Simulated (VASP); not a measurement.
Method: PBE GGA, VASP's PBE PAW potentials (set 64) (plane waves; VASP).

VASP input:

POSCAR:
```
CdI2
1
    1.9933025443    -3.4525018105     0.0000000000
    1.9933025443     3.4525018105     0.0000000000
    0.0000000000    -0.0000000000     6.7625172019
Cd I
1 2
Direct
  0.0000000000   0.0000000000   0.0000000000
  0.3333330000   0.6666670000   0.2670783053
  0.6666670000   0.3333330000   0.7329216947
```

**INCAR**
```
SYSTEM  =  CdI2
PREC  =  Accurate; ENCUT  =  500; LREAL  =  .FALSE.
LASPH  =  .TRUE.
EDIFF  =  1E-6; NELM  =  100; ALGO  =  Normal
LMAXMIX  =  4
ISMEAR  =  0; SIGMA  =  0.05
GGA  =  PE
IBRION  =  2; NSW  =  40; ISIF  =  3
EDIFFG  =  -0.02; PSTRESS  =  50
LWAVE  =  .FALSE.; LCHARG  =  .FALSE.
```

**KPOINTS**
```
Automatic mesh
0
Gamma
7 7 4
0 0 0
```

POTCAR, in this order: Cd I (PBE.64 set). Program: vasp_std.

What VASP printed:

OSZICAR:
```
       N       E                     dE             d eps       ncg     rms          rms(c)
DAV:   1     0.162112707770E+03    0.16211E+03   -0.11793E+04   952   0.129E+03
DAV:   2     0.317601978699E+01   -0.15894E+03   -0.15530E+03  1184   0.284E+02
DAV:   3    -0.533575088059E+01   -0.85118E+01   -0.84985E+01  1134   0.662E+01
DAV:   4    -0.545098012404E+01   -0.11523E+00   -0.11522E+00  1423   0.700E+00
DAV:   5    -0.545193644874E+01   -0.95632E-03   -0.95630E-03  1226   0.535E-01    0.838E+00
DAV:   6    -0.517046722745E+01    0.28147E+00   -0.71041E-01  1044   0.942E+00    0.662E+00
DAV:   7    -0.515401301360E+01    0.16454E-01   -0.27722E-01  1105   0.358E+00    0.196E+00
DAV:   8    -0.515159209504E+01    0.24209E-02   -0.41501E-02   991   0.247E+00    0.512E-01
DAV:   9    -0.515145423458E+01    0.13786E-03   -0.33061E-03  1078   0.634E-01    0.185E-01
DAV:  10    -0.515150736705E+01   -0.53132E-04   -0.25239E-04  1154   0.154E-01    0.479E-02
DAV:  11    -0.515151390891E+01   -0.65419E-05   -0.11421E-05  1177   0.298E-02    0.172E-02
DAV:  12    -0.515151637277E+01   -0.24639E-05   -0.30142E-06  1009   0.152E-02    0.463E-03
DAV:  13    -0.515151629201E+01    0.80752E-07   -0.55062E-07   666   0.578E-03
   1 F= -.22467919E+01 E0= -.22467919E+01  d E =-.224679E+01
       N       E                     dE             d eps       ncg     rms          rms(c)
DAV:   1    -0.559734301885E+01   -0.44583E+00   -0.88726E+00   968   0.286E+01    0.425E+00
DAV:   2    -0.534423988934E+01    0.25310E+00   -0.62027E-01   993   0.986E+00    0.168E+00
DAV:   3    -0.530256836095E+01    0.41672E-01   -0.73575E-02  1111   0.231E+00    0.131E+00
DAV:   4    -0.529160982709E+01    0.10959E-01   -0.16112E-02   994   0.860E-01    0.439E-01
DAV:   5    -0.529096753160E+01    0.64230E-03   -0.24395E-03  1122   0.445E-01    0.176E-01
DAV:   6    -0.529098920807E+01   -0.21676E-04   -0.34352E-04  1025   0.193E-01    0.455E-02
DAV:   7    -0.529098739989E+01    0.18082E-05   -0.21520E-05  1088   0.347E-02    0.154E-02
DAV:   8    -0.529098913248E+01   -0.17326E-05   -0.27778E-06  1076   0.124E-02    0.300E-03
DAV:   9    -0.529098872849E+01    0.40399E-06   -0.19202E-07   492   0.338E-03
   2 F= -.22748386E+01 E0= -.22748386E+01  d E =-.280468E-01
       N       E                     dE             d eps       ncg     rms          rms(c)
DAV:   1    -0.529075674216E+01    0.23239E-03   -0.37038E-05   973   0.567E-02    0.820E-03
DAV:   2    -0.529075550451E+01    0.12377E-05   -0.26742E-06   721   0.205E-02    0.334E-03
DAV:   3    -0.529075539522E+01    0.10929E-06   -0.37227E-07   488   0.478E-03
   3 F= -.22748385E+01 E0= -.22748385E+01  d E =-.280466E-01
       N       E                     dE             d eps       ncg     rms          rms(c)
DAV:   1    -0.534782706035E+01   -0.57072E-01   -0.36575E+00   980   0.142E+01    0.144E+00
DAV:   2    -0.530666181425E+01    0.41165E-01   -0.66836E-02  1076   0.278E+00    0.785E-01
DAV:   3    -0.529112707089E+01    0.15535E-01   -0.17537E-02  1092   0.111E+00    0.389E-01
DAV:   4    -0.528910435078E+01    0.20227E-02   -0.44085E-03  1135   0.591E-01    0.960E-02
DAV:   5    -0.528913380542E+01   -0.29455E-04   -0.27737E-04  1118   0.162E-01    0.546E-02
DAV:   6    -0.528914659451E+01   -0.12789E-04   -0.19447E-05  1151   0.328E-02    0.145E-02
DAV:   7    -0.528914785402E+01   -0.12595E-05   -0.20448E-06   808   0.120E-02    0.641E-03
DAV:   8    -0.528914797819E+01   -0.12417E-06   -0.40781E-07   536   0.436E-03
   4 F= -.22927036E+01 E0= -.22927036E+01  d E =-.178651E-01
       N       E                     dE             d eps       ncg     rms          rms(c)
DAV:   1    -0.530921468197E+01   -0.20067E-01   -0.18668E+00   981   0.102E+01    0.105E+00
DAV:   2    -0.528775789365E+01    0.21457E-01   -0.36385E-02  1052   0.214E+00    0.564E-01
DAV:   3    -0.528001789254E+01    0.77400E-02   -0.88223E-03  1078   0.814E-01    0.292E-01
DAV:   4    -0.527888372091E+01    0.11342E-02   -0.24151E-03  1146   0.435E-01    0.689E-02
DAV:   5    -0.527889919197E+01   -0.15471E-04   -0.15184E-04  1102   0.124E-01    0.389E-02
DAV:   6    -0.527890556400E+01   -0.63720E-05   -0.10316E-05  1144   0.247E-02    0.111E-02
DAV:   7    -0.527890610074E+01   -0.53674E-06   -0.11002E-06   753   0.917E-03
   5 F= -.22971210E+01 E0= -.22971210E+01  d E =-.222825E-01
       N       E                     dE             d eps       ncg     rms          rms(c)
DAV:   1    -0.527739351119E+01    0.15121E-02   -0.46444E-02   982   0.162E+00    0.169E-01
DAV:   2    -0.527684505488E+01    0.54846E-03   -0.95150E-04  1051   0.366E-01    0.896E-02
DAV:   3    -0.527665700808E+01    0.18805E-03   -0.22210E-04  1096   0.127E-01    0.488E-02
DAV:   4    -0.527662756968E+01    0.29438E-04   -0.61366E-05  1128   0.700E-02    0.109E-02
DAV:   5    -0.527662807135E+01   -0.50166E-06   -0.48375E-06  1042   0.237E-02
   6 F= -.22972074E+01 E0= -.22972074E+01  d E =-.223689E-01
       N       E                     dE             d eps       ncg     rms          rms(c)
DAV:   1    -0.528216937592E+01   -0.55418E-02   -0.93411E-02   952   0.220E+00    0.223E-01
DAV:   2    -0.528162199255E+01    0.54738E-03   -0.34551E-03  1048   0.535E-01    0.121E-01
DAV:   3    -0.528140525350E+01    0.21674E-03   -0.25430E-04  1101   0.129E-01    0.743E-02
DAV:   4    -0.528133891935E+01    0.66334E-04   -0.96561E-05  1000   0.784E-02    0.201E-02
DAV:   5    -0.528133638756E+01    0.25318E-05   -0.11502E-05  1076   0.296E-02    0.122E-02
DAV:   6    -0.528133644533E+01   -0.57770E-07   -0.55617E-07   543   0.784E-03
   7 F= -.22977952E+01 E0= -.22977952E+01  d E =-.587823E-03
       N       E                     dE             d eps       ncg     rms          rms(c)
DAV:   1    -0.528426802731E+01   -0.29316E-02   -0.34959E-02   952   0.135E+00    0.137E-01
DAV:   2    -0.528406465268E+01    0.20337E-03   -0.12824E-03  1056   0.325E-01    0.736E-02
DAV:   3    -0.528398277518E+01    0.81878E-04   -0.95263E-05  1085   0.792E-02    0.449E-02
DAV:   4    -0.528395728188E+01    0.25493E-04   -0.35888E-05  1032   0.478E-02    0.124E-02
DAV:   5    -0.528395604507E+01    0.12368E-05   -0.41998E-06  1007   0.180E-02    0.726E-03
DAV:   6    -0.528395605838E+01   -0.13307E-07   -0.21070E-07   503   0.482E-03
   8 F= -.22979008E+01 E0= -.22979008E+01  d E =-.693444E-03
       N       E                     dE             d eps       ncg     rms          rms(c)
DAV:   1    -0.527642682088E+01    0.75292E-02   -0.90843E-02   955   0.267E+00    0.366E-01
DAV:   2    -0.527452667326E+01    0.19001E-02   -0.63619E-03  1017   0.973E-01    0.120E-01
DAV:   3    -0.527421809048E+01    0.30858E-03   -0.66111E-04  1091   0.221E-01    0.976E-02
DAV:   4    -0.527415728882E+01    0.60802E-04   -0.13900E-04  1000   0.752E-02    0.263E-02
DAV:   5    -0.527415578587E+01    0.15029E-05   -0.12262E-05  1076   0.386E-02    0.217E-02
DAV:   6    -0.527415652638E+01   -0.74050E-06   -0.31144E-06   748   0.140E-02
   9 F= -.22983010E+01 E0= -.22983010E+01  d E =-.400189E-03
```

**OUTCAR**
```
------------------------ aborting loop because EDIFF is reached ----------------------------------------
  FORCE on cell =-STRESS in cart. coord.  units (eV):
  Direction    XX          YY          ZZ          XY          YZ          ZX
  --------------------------------------------------------------------------------------
  Total        2.9168051      2.9168068      2.9639177      0.0000000     -0.0000000      0.0000000
  in kB       49.0078407     49.0078699     49.7994217      0.0000000     -0.0000000      0.0000000
  external PRESSURE =      -0.7282892 kB  Pullay stress =      50.0000000 kB
  volume of cell :       95.36
      direct lattice vectors                 reciprocal lattice vectors
     2.067141058 -3.580394406  0.000000000     0.241879962 -0.139649419  0.000000000
     2.067141058  3.580394406  0.000000000     0.241879962  0.139649419 -0.000000000
     0.000000000  0.000000000  6.442010694    -0.000000000 -0.000000000  0.155231037
  FREE ENERGIE OF THE ION-ELECTRON SYSTEM (eV)
  ---------------------------------------------------
  free  energy   TOTEN  =        -5.2741565264 eV

  energy  without entropy=       -5.2741565264  energy(sigma->0) =       -5.27415653
  enthalpy is  TOTEN    =        -2.2983010068 eV   P V=        2.9758555195

 reached required accuracy - stopping structural energy minimisation
```
(Selected blocks of OUTCAR.)

File CONTCAR:
```
CdI2
   1.00000000000000
     2.0671410578267126   -3.5803944056539181    0.0000000000000000
     2.0671410578267126    3.5803944056539181    0.0000000000000000
     0.0000000000000000    0.0000000000000000    6.4420106941766226
  Cd              I
     1     2
Direct
     0.0000000000000000    0.0000000000000000    0.0000000000000000
     0.3333330000000032    0.6666669999999968    0.2686113679476929
     0.6666669999999968    0.3333330000000032    0.7313886320523072
```

Energy and stress use the plane-wave basis of the starting cell. Without a dispersion term in the relaxation, distances and binding between the weakly bound layers, chains or molecules are unreliable, and so is what depends on them.

The compound is CdI2 in the 1T layered structure. This run relaxes it under an external pressure of 5 GPa. Symmetry was kept, so distortions that lower it aren't found.
